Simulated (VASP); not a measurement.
Computed with AM05 GGA, VASP's PBE PAW potentials (set 64) (plane waves; VASP).

Input for VASP

### KPOINTS
```
Automatic mesh
0
Gamma
6 6 3
0 0 0
```

**POSCAR**
```
CdI2
1
    2.1383267788    -3.7036909175    -0.0000000000
    2.1383267788     3.7036909175     0.0000000000
    0.0000000000    -0.0000000000     8.4518595449
Cd I
1 2
Direct
  0.0000000000   0.0000000000   0.0000000000
  0.3333330000   0.6666670000   0.1996563211
  0.6666670000   0.3333330000   0.8003436789
```

INCAR:
```
LCHARG = .FALSE.
NELM = 100
IBRION = 2   # conjugate gradients
SYSTEM = CdI2
EDIFFG = -0.02   # ionic stop
NSW = 60
LMAXMIX = 4
LREAL = .FALSE.   # projection in real space or not
ISIF = 3   # ions, shape and volume
ENCUT = 520   # plane-wave cut-off (eV)
GGA = AM   # AM05
LWAVE = .FALSE.
ALGO = Normal   # blocked Davidson
LASPH = .TRUE.
EDIFF = 1E-6   # SCF stop (eV)
SIGMA = 0.05
ISMEAR = 0
PREC = Accurate
```

POTCAR, in this order: Cd I (PBE.64 set). Program: vasp_std.

What VASP printed:

**OSZICAR**
```
       N       E                     dE             d eps       ncg     rms          rms(c)
DAV:   1     0.163062962719E+03    0.16306E+03   -0.11178E+04   578   0.127E+03
DAV:   2     0.349283471596E+01   -0.15957E+03   -0.15603E+03   730   0.272E+02
DAV:   3    -0.583092409670E+01   -0.93238E+01   -0.93101E+01   657   0.681E+01
DAV:   4    -0.601188447071E+01   -0.18096E+00   -0.18094E+00   929   0.855E+00
DAV:   5    -0.601270370827E+01   -0.81924E-03   -0.81922E-03   736   0.582E-01    0.665E+00
DAV:   6    -0.568967389095E+01    0.32303E+00   -0.74338E-01   649   0.944E+00    0.543E+00
DAV:   7    -0.566395747017E+01    0.25716E-01   -0.25720E-01   690   0.335E+00    0.203E+00
DAV:   8    -0.566277440924E+01    0.11831E-02   -0.34585E-02   632   0.223E+00    0.448E-01
DAV:   9    -0.566265495708E+01    0.11945E-03   -0.34293E-03   706   0.695E-01    0.148E-01
DAV:  10    -0.566267055577E+01   -0.15599E-04   -0.38157E-04   687   0.225E-01    0.356E-02
DAV:  11    -0.566267997061E+01   -0.94148E-05   -0.28148E-05   771   0.470E-02    0.168E-02
DAV:  12    -0.566268144465E+01   -0.14740E-05   -0.23847E-06   703   0.155E-02    0.918E-03
DAV:  13    -0.566268278151E+01   -0.13369E-05   -0.16358E-06   581   0.101E-02    0.140E-03
DAV:  14    -0.566268290741E+01   -0.12590E-06   -0.17368E-07   400   0.418E-03
   1 F= -.56626829E+01 E0= -.56626829E+01  d E =-.566268E+01
       N       E                     dE             d eps       ncg     rms          rms(c)
DAV:   1    -0.566338521650E+01   -0.70243E-03   -0.23457E-02   645   0.116E+00    0.134E-01
DAV:   2    -0.566301223082E+01    0.37299E-03   -0.65297E-04   651   0.309E-01    0.641E-02
DAV:   3    -0.566289466877E+01    0.11756E-03   -0.15026E-04   721   0.950E-02    0.403E-02
DAV:   4    -0.566286128674E+01    0.33382E-04   -0.58700E-05   719   0.573E-02    0.997E-03
DAV:   5    -0.566286206504E+01   -0.77829E-06   -0.55720E-06   624   0.212E-02
   2 F= -.56628621E+01 E0= -.56628621E+01  d E =-.179158E-03
       N       E                     dE             d eps       ncg     rms          rms(c)
DAV:   1    -0.566487938073E+01   -0.20181E-02   -0.85518E-02   632   0.222E+00    0.254E-01
DAV:   2    -0.566351730881E+01    0.13621E-02   -0.23712E-03   638   0.585E-01    0.122E-01
DAV:   3    -0.566308528166E+01    0.43203E-03   -0.54231E-04   707   0.181E-01    0.768E-02
DAV:   4    -0.566296278125E+01    0.12250E-03   -0.21906E-04   718   0.110E-01    0.192E-02
DAV:   5    -0.566296674675E+01   -0.39655E-05   -0.21342E-05   629   0.406E-02    0.125E-02
DAV:   6    -0.566297201711E+01   -0.52704E-05   -0.36277E-06   526   0.134E-02    0.298E-03
DAV:   7    -0.566297299772E+01   -0.98061E-06   -0.48420E-07   563   0.460E-03
   3 F= -.56629730E+01 E0= -.56629730E+01  d E =-.290090E-03
       N       E                     dE             d eps       ncg     rms          rms(c)
DAV:   1    -0.566401101644E+01   -0.10390E-02   -0.42214E-02   580   0.162E+00    0.201E-01
DAV:   2    -0.566329374058E+01    0.71728E-03   -0.16850E-03   611   0.448E-01    0.919E-02
DAV:   3    -0.566311530853E+01    0.17843E-03   -0.25343E-04   692   0.121E-01    0.583E-02
DAV:   4    -0.566306811694E+01    0.47192E-04   -0.71248E-05   700   0.639E-02    0.180E-02
DAV:   5    -0.566306720693E+01    0.91001E-06   -0.88221E-06   686   0.258E-02
   4 F= -.56630672E+01 E0= -.56630672E+01  d E =-.942092E-04
```

**OUTCAR**
```
------------------------ aborting loop because EDIFF is reached ----------------------------------------
  FORCE on cell =-STRESS in cart. coord.  units (eV):
  Direction    XX          YY          ZZ          XY          YZ          ZX
  --------------------------------------------------------------------------------------
  Total        0.0134352      0.0134352      0.0135440      0.0000000      0.0000000      0.0000000
  in kB        0.1606534      0.1606535      0.1619542      0.0000000      0.0000000      0.0000000
  external PRESSURE =       0.1610870 kB  Pullay stress =       0.0000000 kB
  volume of cell :      133.99
      direct lattice vectors                 reciprocal lattice vectors
     2.132695022 -3.693936426  0.000000000     0.234445148 -0.135356959  0.000000000
     2.132695022  3.693936426 -0.000000000     0.234445148  0.135356959 -0.000000000
    -0.000000000  0.000000000  8.503885373    -0.000000000  0.000000000  0.117593307
  FREE ENERGIE OF THE ION-ELECTRON SYSTEM (eV)
  ---------------------------------------------------
  free  energy   TOTEN  =        -5.6630672069 eV

  energy  without entropy=       -5.6630672069  energy(sigma->0) =       -5.66306721

 reached required accuracy - stopping structural energy minimisation
```
(Selected blocks of OUTCAR.)

CONTCAR:
```
CdI2
   1.00000000000000
     2.1326950217196350   -3.6939364257849263    0.0000000000000000
     2.1326950217196350    3.6939364257849263   -0.0000000000000000
    -0.0000000000000000    0.0000000000000000    8.5038853734611664
  Cd              I
     1     2
Direct
     1.0000000000000000    1.0000000000000000    0.0000000000000000
     0.3333330000000032    0.6666669999999968    0.1997980342500735
     0.6666669999999968    0.3333330000000032    0.8002019657499265
```

Without a dispersion term in the relaxation, distances and binding between the weakly bound layers, chains or molecules are unreliable, and so is what depends on them.

The compound is CdI2 in the 1T layered structure. This run relaxes it. Symmetry was kept, so distortions that lower it aren't found. The start is the result of an earlier pass.
